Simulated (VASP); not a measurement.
Level of theory: PBE GGA, VASP's PBE PAW potentials (set 64) (plane waves; VASP).

A VASP calculation is set up with these files.

### POSCAR
```
InSi63
1
   10.9370747004     0.0000000000     0.0000000000
    0.0000000000    10.9370747004     0.0000000000
   -0.0000000000    -0.0000000000    10.9370747004
Si In
63 1
Direct
  0.5000000000   0.0000000000   0.0000000000
  0.6250000000   0.1250000000   0.1250000000
  0.7500000000   0.2500000000   0.0000000000
  0.8750000000   0.3750000000   0.1250000000
  0.7500000000   0.0000000000   0.2500000000
  0.8750000000   0.1250000000   0.3750000000
  0.0000000000   0.0000000000   0.0000000000
  0.1250000000   0.1250000000   0.1250000000
  0.2500000000   0.2500000000   0.0000000000
  0.3750000000   0.3750000000   0.1250000000
  0.5000000000   0.5000000000   0.0000000000
  0.6250000000   0.6250000000   0.1250000000
  0.7500000000   0.7500000000   0.0000000000
  0.8750000000   0.8750000000   0.1250000000
  0.2500000000   0.0000000000   0.2500000000
  0.3750000000   0.1250000000   0.3750000000
  0.5000000000   0.2500000000   0.2500000000
  0.6254290000   0.3793020000   0.3786580000
  0.7500000000   0.5000000000   0.2500000000
  0.8750000000   0.6250000000   0.3750000000
  0.5000000000   0.0000000000   0.5000000000
  0.6250000000   0.1250000000   0.6250000000
  0.7500000000   0.2500000000   0.5000000000
  0.8750000000   0.3750000000   0.6250000000
  0.7500000000   0.0000000000   0.7500000000
  0.8750000000   0.1250000000   0.8750000000
  0.0000000000   0.5000000000   0.0000000000
  0.1250000000   0.6250000000   0.1250000000
  0.2500000000   0.7500000000   0.0000000000
  0.3750000000   0.8750000000   0.1250000000
  0.0000000000   0.2500000000   0.2500000000
  0.1250000000   0.3750000000   0.3750000000
  0.2500000000   0.5000000000   0.2500000000
  0.3759740000   0.6267570000   0.3753710000
  0.5000000000   0.7500000000   0.2500000000
  0.6250000000   0.8750000000   0.3750000000
  0.0000000000   0.0000000000   0.5000000000
  0.1250000000   0.1250000000   0.6250000000
  0.2500000000   0.2500000000   0.5000000000
  0.3761170000   0.3793120000   0.6265250000
  0.6228090000   0.6212300000   0.6266010000
  0.7500000000   0.7500000000   0.5000000000
  0.8750000000   0.8750000000   0.6250000000
  0.2500000000   0.0000000000   0.7500000000
  0.3750000000   0.1250000000   0.8750000000
  0.5000000000   0.2500000000   0.7500000000
  0.6250000000   0.3750000000   0.8750000000
  0.7500000000   0.5000000000   0.7500000000
  0.8750000000   0.6250000000   0.8750000000
  0.0000000000   0.7500000000   0.2500000000
  0.1250000000   0.8750000000   0.3750000000
  0.0000000000   0.5000000000   0.5000000000
  0.1250000000   0.6250000000   0.6250000000
  0.2500000000   0.7500000000   0.5000000000
  0.3750000000   0.8750000000   0.6250000000
  0.0000000000   0.2500000000   0.7500000000
  0.1250000000   0.3750000000   0.8750000000
  0.2500000000   0.5000000000   0.7500000000
  0.3750000000   0.6250000000   0.8750000000
  0.5000000000   0.7500000000   0.7500000000
  0.6250000000   0.8750000000   0.8750000000
  0.0000000000   0.7500000000   0.7500000000
  0.1250000000   0.8750000000   0.8750000000
  0.4995110000   0.4974630000   0.5035510000
```

INCAR:
```
SYSTEM  =  InSi63
PREC  =  Normal; ENCUT  =  400; LREAL  =  Auto
LASPH  =  .TRUE.; ISYM  =  0; NELECT  =  254.0
EDIFF  =  1E-5; NELM  =  100; NELMIN  =  4
ALGO  =  Fast; LMAXMIX  =  4
ISMEAR  =  0; SIGMA  =  0.05
GGA  =  PE
IBRION  =  2; NSW  =  60; ISIF  =  2
EDIFFG  =  -0.03
LWAVE  =  .TRUE.; LCHARG  =  .FALSE.
```

### KPOINTS
```
Automatic mesh
0
Gamma
1 1 1
0 0 0
```

POTCAR, in this order: Si In (PBE.64 set). Program: vasp_gam.

The resulting files:

File OSZICAR:
```
...
RMM:   3    -0.341740001511E+03   -0.31541E-03   -0.13235E-02   322   0.250E-01    0.966E-02
RMM:   4    -0.341740207653E+03   -0.20614E-03   -0.29524E-03   332   0.112E-01    0.702E-02
RMM:   5    -0.341740225724E+03   -0.18071E-04   -0.43176E-04   334   0.473E-02    0.154E-02
RMM:   6    -0.341740237580E+03   -0.11856E-04   -0.12430E-04   282   0.224E-02    0.692E-03
RMM:   7    -0.341740238755E+03   -0.11755E-05   -0.21507E-05   205   0.971E-03
   3 F= -.34174024E+03 E0= -.34170497E+03  d E =-.110069E+01
       N       E                     dE             d eps       ncg     rms          rms(c)
DAV:   1    -0.341838008405E+03   -0.97771E-01   -0.21482E+00   344   0.268E+00    0.867E-01
RMM:   2    -0.341847819732E+03   -0.98113E-02   -0.12307E-01   320   0.750E-01    0.305E-01
RMM:   3    -0.341849205596E+03   -0.13859E-02   -0.21023E-02   324   0.344E-01    0.135E-01
RMM:   4    -0.341849475127E+03   -0.26953E-03   -0.42930E-03   343   0.155E-01    0.939E-02
RMM:   5    -0.341849487184E+03   -0.12057E-04   -0.75725E-04   326   0.650E-02    0.195E-02
RMM:   6    -0.341849509116E+03   -0.21932E-04   -0.21356E-04   331   0.323E-02    0.920E-03
RMM:   7    -0.341849510913E+03   -0.17969E-05   -0.47959E-05   249   0.142E-02
   4 F= -.34184951E+03 E0= -.34181536E+03  d E =-.109272E+00
       N       E                     dE             d eps       ncg     rms          rms(c)
DAV:   1    -0.341857358203E+03   -0.78491E-02   -0.36034E-01   360   0.110E+00    0.349E-01
RMM:   2    -0.341859040105E+03   -0.16819E-02   -0.20273E-02   320   0.306E-01    0.122E-01
RMM:   3    -0.341859284581E+03   -0.24448E-03   -0.35776E-03   325   0.140E-01    0.558E-02
RMM:   4    -0.341859322803E+03   -0.38221E-04   -0.64690E-04   345   0.627E-02    0.377E-02
RMM:   5    -0.341859324875E+03   -0.20726E-05   -0.12404E-04   308   0.260E-02    0.967E-03
RMM:   6    -0.341859328212E+03   -0.33365E-05   -0.33319E-05   228   0.130E-02
   5 F= -.34185933E+03 E0= -.34182563E+03  d E =-.119089E+00
       N       E                     dE             d eps       ncg     rms          rms(c)
DAV:   1    -0.341878206681E+03   -0.18882E-01   -0.45740E-01   352   0.128E+00    0.403E-01
RMM:   2    -0.341879830288E+03   -0.16236E-02   -0.26798E-02   320   0.363E-01    0.137E-01
RMM:   3    -0.341880130073E+03   -0.29978E-03   -0.43824E-03   326   0.165E-01    0.717E-02
RMM:   4    -0.341880160830E+03   -0.30757E-04   -0.80471E-04   337   0.736E-02    0.493E-02
RMM:   5    -0.341880162410E+03   -0.15799E-05   -0.19864E-04   327   0.339E-02    0.126E-02
RMM:   6    -0.341880167567E+03   -0.51576E-05   -0.50130E-05   259   0.165E-02
   6 F= -.34188017E+03 E0= -.34184788E+03  d E =-.208394E-01
       N       E                     dE             d eps       ncg     rms          rms(c)
DAV:   1    -0.341882303029E+03   -0.21406E-02   -0.12337E-01   360   0.663E-01    0.207E-01
RMM:   2    -0.341882760608E+03   -0.45758E-03   -0.73062E-03   320   0.190E-01    0.708E-02
RMM:   3    -0.341882843837E+03   -0.83229E-04   -0.12000E-03   326   0.862E-02    0.375E-02
RMM:   4    -0.341882853450E+03   -0.96131E-05   -0.22935E-04   344   0.386E-02    0.262E-02
RMM:   5    -0.341882853436E+03    0.14697E-07   -0.49315E-05   285   0.167E-02
   7 F= -.34188285E+03 E0= -.34185138E+03  d E =-.235252E-01
       N       E                     dE             d eps       ncg     rms          rms(c)
DAV:   1    -0.341888545919E+03   -0.56925E-02   -0.13977E-01   344   0.701E-01    0.269E-01
RMM:   2    -0.341888211151E+03    0.33477E-03   -0.93094E-03   320   0.203E-01    0.775E-02
RMM:   3    -0.341888273946E+03   -0.62795E-04   -0.14773E-03   329   0.896E-02    0.452E-02
RMM:   4    -0.341888271627E+03    0.23193E-05   -0.26761E-04   330   0.412E-02    0.283E-02
RMM:   5    -0.341888271243E+03    0.38416E-06   -0.65389E-05   308   0.187E-02
   8 F= -.34188827E+03 E0= -.34185927E+03  d E =-.541781E-02
       N       E                     dE             d eps       ncg     rms          rms(c)
DAV:   1    -0.341889208127E+03   -0.93650E-03   -0.47833E-02   360   0.411E-01    0.154E-01
RMM:   2    -0.341889130701E+03    0.77426E-04   -0.31815E-03   320   0.119E-01    0.453E-02
RMM:   3    -0.341889158493E+03   -0.27792E-04   -0.52300E-04   329   0.534E-02    0.266E-02
RMM:   4    -0.341889158939E+03   -0.44644E-06   -0.92979E-05   318   0.245E-02
   9 F= -.34188916E+03 E0= -.34186175E+03  d E =-.630550E-02
       N       E                     dE             d eps       ncg     rms          rms(c)
DAV:   1    -0.341893689427E+03   -0.45309E-02   -0.82576E-02   344   0.539E-01    0.269E-01
RMM:   2    -0.341892192671E+03    0.14968E-02   -0.62006E-03   320   0.150E-01    0.633E-02
RMM:   3    -0.341892210245E+03   -0.17575E-04   -0.89649E-04   324   0.635E-02    0.364E-02
RMM:   4    -0.341892204973E+03    0.52723E-05   -0.18089E-04   325   0.300E-02    0.196E-02
RMM:   5    -0.341892205758E+03   -0.78478E-06   -0.36722E-05   231   0.141E-02
  10 F= -.34189221E+03 E0= -.34186919E+03  d E =-.304682E-02
       N       E                     dE             d eps       ncg     rms          rms(c)
DAV:   1    -0.341895156627E+03   -0.29517E-02   -0.17291E-01   344   0.784E-01    0.323E-01
RMM:   2    -0.341893420720E+03    0.17359E-02   -0.10689E-02   320   0.211E-01    0.102E-01
RMM:   3    -0.341893440146E+03   -0.19426E-04   -0.21308E-03   324   0.944E-02    0.458E-02
RMM:   4    -0.341893436814E+03    0.33313E-05   -0.35059E-04   331   0.427E-02    0.262E-02
RMM:   5    -0.341893439422E+03   -0.26081E-05   -0.81376E-05   312   0.206E-02
  11 F= -.34189344E+03 E0= -.34187739E+03  d E =-.428048E-02
       N       E                     dE             d eps       ncg     rms          rms(c)
DAV:   1    -0.341893662298E+03   -0.22548E-03   -0.11370E-02   360   0.200E-01    0.856E-02
RMM:   2    -0.341893551597E+03    0.11070E-03   -0.68578E-04   320   0.527E-02    0.234E-02
RMM:   3    -0.341893553758E+03   -0.21606E-05   -0.10443E-04   324   0.222E-02    0.115E-02
RMM:   4    -0.341893552761E+03    0.99702E-06   -0.18832E-05   190   0.101E-02
  12 F= -.34189355E+03 E0= -.34187575E+03  d E =-.439382E-02
       N       E                     dE             d eps       ncg     rms          rms(c)
DAV:   1    -0.341896603499E+03   -0.30497E-02   -0.61255E-02   336   0.454E-01    0.200E-01
RMM:   2    -0.341895815447E+03    0.78805E-03   -0.35675E-03   320   0.119E-01    0.624E-02
RMM:   3    -0.341895812381E+03    0.30663E-05   -0.71719E-04   324   0.519E-02    0.256E-02
RMM:   4    -0.341895809440E+03    0.29410E-05   -0.10930E-04   322   0.233E-02    0.136E-02
RMM:   5    -0.341895811124E+03   -0.16839E-05   -0.29045E-05   217   0.117E-02
  13 F= -.34189581E+03 E0= -.34188264E+03  d E =-.225836E-02
       N       E                     dE             d eps       ncg     rms          rms(c)
DAV:   1    -0.341896879753E+03   -0.10703E-02   -0.45070E-02   344   0.393E-01    0.148E-01
RMM:   2    -0.341896611145E+03    0.26861E-03   -0.23900E-03   320   0.102E-01    0.539E-02
RMM:   3    -0.341896605209E+03    0.59363E-05   -0.52598E-04   324   0.461E-02    0.211E-02
RMM:   4    -0.341896605784E+03   -0.57594E-06   -0.81121E-05   320   0.206E-02
  14 F= -.34189661E+03 E0= -.34188738E+03  d E =-.305302E-02
       N       E                     dE             d eps       ncg     rms          rms(c)
DAV:   1    -0.341897724256E+03   -0.11190E-02   -0.18050E-02   344   0.249E-01    0.799E-02
RMM:   2    -0.341897732673E+03   -0.84170E-05   -0.95385E-04   320   0.676E-02    0.287E-02
RMM:   3    -0.341897742404E+03   -0.97304E-05   -0.18898E-04   326   0.311E-02    0.133E-02
RMM:   4    -0.341897742874E+03   -0.46996E-06   -0.31136E-05   212   0.140E-02
  15 F= -.34189774E+03 E0= -.34188844E+03  d E =-.113709E-02
```

**OUTCAR**
```
------------------------ aborting loop because EDIFF is reached ----------------------------------------
  FORCE on cell =-STRESS in cart. coord.  units (eV):
  Direction    XX          YY          ZZ          XY          YZ          ZX
  --------------------------------------------------------------------------------------
  Total        3.7405284      3.7596301      4.1439817     -5.5701822     -4.9534245     -4.9836962
  in kB        4.5807860      4.6041786      5.0748694     -6.8214460     -6.0661424     -6.1032141
  external PRESSURE =       4.7532780 kB  Pullay stress =       0.0000000 kB
  volume of cell :     1308.29
      direct lattice vectors                 reciprocal lattice vectors
    10.937074700  0.000000000  0.000000000     0.091432127  0.000000000  0.000000000
     0.000000000 10.937074700  0.000000000     0.000000000  0.091432127  0.000000000
     0.000000000  0.000000000 10.937074700     0.000000000  0.000000000  0.091432127
 POSITION                                       TOTAL-FORCE (eV/Angst)
 -----------------------------------------------------------------------------------
      5.45776     10.93192     10.93397         0.005916      0.002757      0.003691
      6.84940      1.35743      1.36137        -0.008428      0.011286      0.006911
      8.20266      2.73009     10.93148        -0.004172      0.008921      0.008082
      9.59417      4.10254      1.35663         0.002235      0.009546     -0.004704
      8.20265     10.92923      2.73330        -0.006629      0.005557      0.006472
      9.59600      1.35323      4.10464        -0.002781      0.000218      0.011679
     10.93320     10.93378     10.93452         0.002521      0.003413      0.000720
      1.37333      1.37340      1.37448         0.014681      0.012684      0.004620
      2.73132      2.73157      0.00244         0.006972      0.008856     -0.005585
      4.10963      4.10885      1.37600         0.002614      0.003762     -0.003049
      5.46696      5.46703     10.93391        -0.003756     -0.003922      0.007000
      6.83455      6.83463      1.37562        -0.005154     -0.006166     -0.007097
      8.19721      8.19807      0.00248        -0.007446     -0.007603     -0.004709
      9.57443      9.57476      1.37274        -0.004340     -0.006651      0.003285
      2.73085      0.00314      2.73283         0.005457     -0.004998      0.007411
      4.11069      1.37597      4.10836        -0.003003     -0.001510      0.007988
      5.47258      2.70684      2.70617        -0.011654      0.013582      0.013768
      6.96289      4.00967      4.01265         0.017004     -0.000989     -0.008724
      8.22969      5.44929      2.69485        -0.003377      0.008080     -0.000328
      9.57339      6.82936      4.10077         0.003160     -0.006147     -0.004962
      5.46673     10.93348      5.46654        -0.003238     -0.001083      0.000700
      6.83453      1.37593      6.83282        -0.008602     -0.003971     -0.001542
      8.23293      2.69426      5.44927        -0.006229      0.000205      0.010547
      9.57433      4.10028      6.83085         0.007106     -0.004090     -0.004042
      8.19479      0.00358      8.19688        -0.004573     -0.007741     -0.006570
      9.57445      1.37088      9.57524        -0.004520      0.006353     -0.009286
     10.92964      5.45904     10.93452         0.004007      0.008407      0.001700
      1.35714      6.85006      1.36131         0.011193     -0.008829      0.006193
      2.73030      8.20380     10.93213         0.006627     -0.005516      0.008083
      4.10295      9.59579      1.35732         0.007752     -0.001473     -0.006780
      0.00230      2.73059      2.73179        -0.003994      0.009486      0.006981
      1.37482      4.10988      4.10771         0.003329      0.002101      0.008995
      2.70600      5.47110      2.70507         0.013500     -0.005234      0.018305
      4.00617      6.96455      4.01115         0.005318      0.016161     -0.007037
      5.44940      8.22966      2.69475         0.002792     -0.001303      0.001351
      6.82990      9.57254      4.10109        -0.011983      0.006718     -0.005796
     10.92981     10.93168      5.46023         0.002309      0.003907      0.017332
      1.35989      1.36020      6.85038         0.011170      0.010457     -0.012693
      2.70785      2.70818      5.46788         0.009781      0.010820      0.009972
      4.00558      4.00785      6.97174         0.007300      0.010700      0.000499
      6.97268      6.97349      6.98146         0.001820      0.002353     -0.011975
      8.21682      8.21621      5.45639        -0.001040      0.000792     -0.011087
      9.58816      9.59071      6.85295        -0.005876     -0.009485     -0.014773
      2.73247     10.93014      8.20245         0.003756      0.010980     -0.002646
      4.10411      1.35337      9.59698         0.010608      0.002655     -0.001932
      5.45179      2.69419      8.23247         0.004140     -0.005962     -0.000587
      6.83175      4.09958      9.57728        -0.008340     -0.005532      0.002251
      8.22165      5.45537      8.22304        -0.008829     -0.023063     -0.009385
      9.59239      6.85162      9.59385        -0.011878     -0.013370     -0.011547
     10.92947      8.20349      2.73371         0.007127     -0.007150      0.006734
      1.35208      9.59783      4.10623         0.000048     -0.000598      0.009883
     10.93401      5.46672      5.46653        -0.000467     -0.001109     -0.000191
      1.37396      6.83546      6.83458        -0.005943     -0.006446     -0.001945
      2.69239      8.23342      5.45048         0.001418     -0.003543      0.010635
      4.10058      9.57359      6.83159        -0.008708      0.013290     -0.009167
     10.93034      2.73263      8.20297         0.010158      0.006044     -0.002915
      1.35168      4.10520      9.59894         0.001125      0.011872     -0.001044
      2.69222      5.45304      8.23460        -0.002622      0.001550     -0.002324
      4.09933      6.83248      9.57818        -0.006169     -0.009050      0.002666
      5.45549      8.22251      8.22471        -0.018027     -0.013057     -0.014321
      6.85059      9.59440      9.59480        -0.014451     -0.016308     -0.015124
      0.00148      8.19727      8.19729        -0.007176     -0.003388     -0.004530
      1.37055      9.57525      9.57545         0.006593     -0.004240     -0.007712
      5.43993      5.44291      5.44284         0.003869     -0.023988      0.011653
 -----------------------------------------------------------------------------------
    total drift:                                0.041894      0.034780      0.033928
  FREE ENERGIE OF THE ION-ELECTRON SYSTEM (eV)
  ---------------------------------------------------
  free  energy   TOTEN  =      -341.8977428739 eV

  energy  without entropy=     -341.8791287492  energy(sigma->0) =     -341.88843581

 reached required accuracy - stopping structural energy minimisation
```
(Selected blocks of OUTCAR.)

File CONTCAR:
```
InSi63
   1.00000000000000
    10.9370747004000002    0.0000000000000000    0.0000000000000000
     0.0000000000000000   10.9370747004000002    0.0000000000000000
     0.0000000000000000    0.0000000000000000   10.9370747004000002
  Si              In
    63     1
Direct
     0.4990149350951920    0.9995284159521328    0.9997158080674440
     0.6262553722031355    0.1241126863552982    0.1244727253808193
     0.7499862031624148    0.2496176944680605    0.9994887606500270
     0.8772156212128492    0.3751039719313162    0.1240398808944889
     0.7499859953156227    0.9992828510554652    0.2499110456824893
     0.8773826554369948    0.1237282457477361    0.3752955086394137
     0.9996455372464994    0.9996990709009179    0.9997661933325973
     0.1255662187045420    0.1255727326932775    0.1256717066778253
     0.2497301524382696    0.2497536355945244    0.0002230451604412
     0.3757520710662067    0.3756812149844121    0.1258103093987983
     0.4998558288586968    0.4998623201977895    0.9997104735949889
     0.6248978742018328    0.6249048012447318    0.1257760569677405
     0.7494881307405652    0.7495667593350251    0.0002263019626790
     0.8754102931851585    0.8754406558115335    0.1255123165057195
     0.2496875828814081    0.0002872061558988    0.2498684812071170
     0.3758489462169922    0.1258080659208096    0.3756362173146470
     0.5003695219440273    0.2474920296459236    0.2474305673326699
     0.6366321634315043    0.3666127159284349    0.3668853377966023
     0.7524580014389688    0.4982398428678126    0.2463954095528192
     0.8753152208499324    0.6244225593196138    0.3749422942056286
     0.4998348698842082    0.9996713396693069    0.4998170818721234
     0.6248954043050124    0.1258046577663591    0.6247396744314361
     0.7527542874009273    0.2463417473384295    0.4982381848875189
     0.8754013330413852    0.3748969198873563    0.6245593417204351
     0.7492674133453273    0.0003271167114323    0.7494578547001854
     0.8754123581335079    0.1253421313245709    0.8754850118827532
     0.9993203152790457    0.4991317699098693    0.9997668732801595
     0.1240861333322037    0.6263156356496298    0.1244678873013063
     0.2496371497831807    0.7500912062777908    0.9995480685143194
     0.3751414442105440    0.8773632454956326    0.1241028003945876
     0.0002107074079471    0.2496636151358656    0.2497735472554871
     0.1257028321894553    0.3757749067665792    0.3755770234845312
     0.2474157437129399    0.5002342193653737    0.2473299500712218
     0.3662929819472792    0.6367837041743197    0.3667483231705246
     0.4982504237389065    0.7524554024746168    0.2463863298306154
     0.6244725538773268    0.8752372855011658    0.3749715660540105
     0.9993356482076915    0.9995063446076772    0.4992405264720954
     0.1243380388405911    0.1243655852678203    0.6263444142942395
     0.2475843329037506    0.2476142485522281    0.4999396384637163
     0.3662389779690114    0.3664461285773821    0.6374405616791085
     0.6375273060483710    0.6376006313662884    0.6383300270421841
     0.7512817133349496    0.7512258774800549    0.4988890311086279
     0.8766663152275636    0.8768987852966171    0.6265798139811017
     0.2498356212441505    0.9993662051184761    0.7499676497911805
     0.3752470686138293    0.1237412275392207    0.8774726196907039
     0.4984683488492027    0.2463351660592686    0.7527118907003886
     0.6246410354873779    0.3748336735828263    0.8756709831380763
     0.7517231689266928    0.4987958288465222    0.7518501909384503
     0.8770524204608658    0.6264581292480653    0.8771861497437625
     0.9993047622993938    0.7500621125382689    0.2499489613010233
     0.1236237635214224    0.8775504019631440    0.3754417111406826
     0.9997197789860284    0.4998341749113461    0.4998164927369338
     0.1256240239791685    0.6249809697569830    0.6248998322314369
     0.2461705801678129    0.7527990775337121    0.4983485336044759
     0.3749250258992563    0.8753341084879364    0.6246269472163182
     0.9993839378353399    0.2498499020467375    0.7500147650938103
     0.1235867118753959    0.3753469560979987    0.8776512991126355
     0.2461551516930918    0.4985834886654439    0.7529069909892601
     0.3748100460170648    0.6247083160703497    0.8757531988386117
     0.4988066969836145    0.7518015466157113    0.7520026683351180
     0.6263637409192629    0.8772366329918729    0.8772731741624865
     0.0001348816137362    0.7494940135320782    0.7494956686815717
     0.1253124137692372    0.8754850523897912    0.8755038000255598
     0.4973842111061091    0.4976570352971659    0.4976505003102737
```

The cell is charged, with a uniform compensating background. The supercell is sampled at Γ alone, which is coarse: total energies, pressure and levels can be off, energies of defects by several tenths of an eV.

The cell is a supercell with a defect, built from Si (diamond): In_Si, charge +1. The run is not spin-polarised, so no state with unpaired spins was tried.
